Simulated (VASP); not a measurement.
Here is the system:

```xyz
3
Lattice="0.0000 2.5105 2.5105 2.5105 0.0000 2.5105 2.5105 2.5105 0.0000" Properties=species:S:1:pos:R:3 pbc="T T T"
Hf     0.0000     0.0000     0.0000
O      1.2552     1.2552     1.2552
O      3.7657     3.7657     3.7657
```

Computed with PBEsol GGA, VASP's PBE PAW potentials (set 64) (plane waves; VASP 6.6.1). Run with 600 eV cut-off, 10×10×10 Γ-centred mesh, Gaussian smearing of 0.050 eV, potentials Hf_pv O.

Unless said otherwise, spin-orbit coupling is left out, though it shifts the bands of the heavy elements here.

Each row applies one change to this cell, which was relaxed at other settings and keeps the small stress of the first row; at a fixed cut-off the stress holds a Pulay part, so it need not integrate to ΔE exactly. Stress is in GPa, positive when the cell is compressed; gaps are those on the k-mesh, and 0.00 means metallic.

| change | ΔE (meV/atom) | σxx | σyy | σzz | largest shear component, with its sign (GPa) | largest force (eV/Å) | gap (eV) |
|---|---|---|---|---|---|---|---|
| none | 0.0 | -0.34 | -0.34 | -0.34 | 0.00 | 0.000 | 3.75 |
| atom 3 (O) moved by 0.020 Å along z | 0.8 | -0.32 | -0.32 | -0.28 | 0.82 | 0.235 | 3.75 |
| atom 3 (O) moved by -0.020 Å along z | 0.8 | -0.32 | -0.32 | -0.28 | -0.82 | 0.235 | 3.75 |
| atom 3 (O) moved by 0.040 Å along z | 3.1 | -0.24 | -0.24 | -0.09 | 1.64 | 0.470 | 3.74 |
| atom 3 (O) moved by -0.040 Å along z | 3.1 | -0.24 | -0.24 | -0.09 | -1.64 | 0.470 | 3.74 |
| atom 3 (O) moved by 0.070 Å along z | 9.6 | -0.05 | -0.05 | 0.43 | 2.88 | 0.826 | 3.74 |
| atom 3 (O) moved by -0.070 Å along z | 9.6 | -0.05 | -0.05 | 0.43 | -2.88 | 0.826 | 3.74 |
| atom 3 (O) moved by 0.100 Å along z | 19.7 | 0.26 | 0.26 | 1.23 | 4.13 | 1.184 | 3.72 |
| atom 3 (O) moved by -0.100 Å along z | 19.7 | 0.26 | 0.26 | 1.23 | -4.13 | 1.184 | 3.72 |
| atom 3 (O) moved by 0.140 Å along z | 38.7 | 0.84 | 0.84 | 2.74 | 5.83 | 1.671 | 3.70 |
| atom 3 (O) moved by -0.140 Å along z | 38.7 | 0.84 | 0.84 | 2.74 | -5.83 | 1.671 | 3.70 |
| atom 3 (O) moved by 0.180 Å along z | 64.3 | 1.61 | 1.61 | 4.73 | 7.59 | 2.170 | 3.67 |
| atom 3 (O) moved by -0.180 Å along z | 64.3 | 1.61 | 1.61 | 4.73 | -7.59 | 2.170 | 3.67 |

Failed runs are left out, and for metals the shear rows, which the mesh's noise covers.

The compound is HfO2 in the fluorite structure, the high-temperature cubic form, which is unstable at 0 K; the monoclinic form is the stable one.
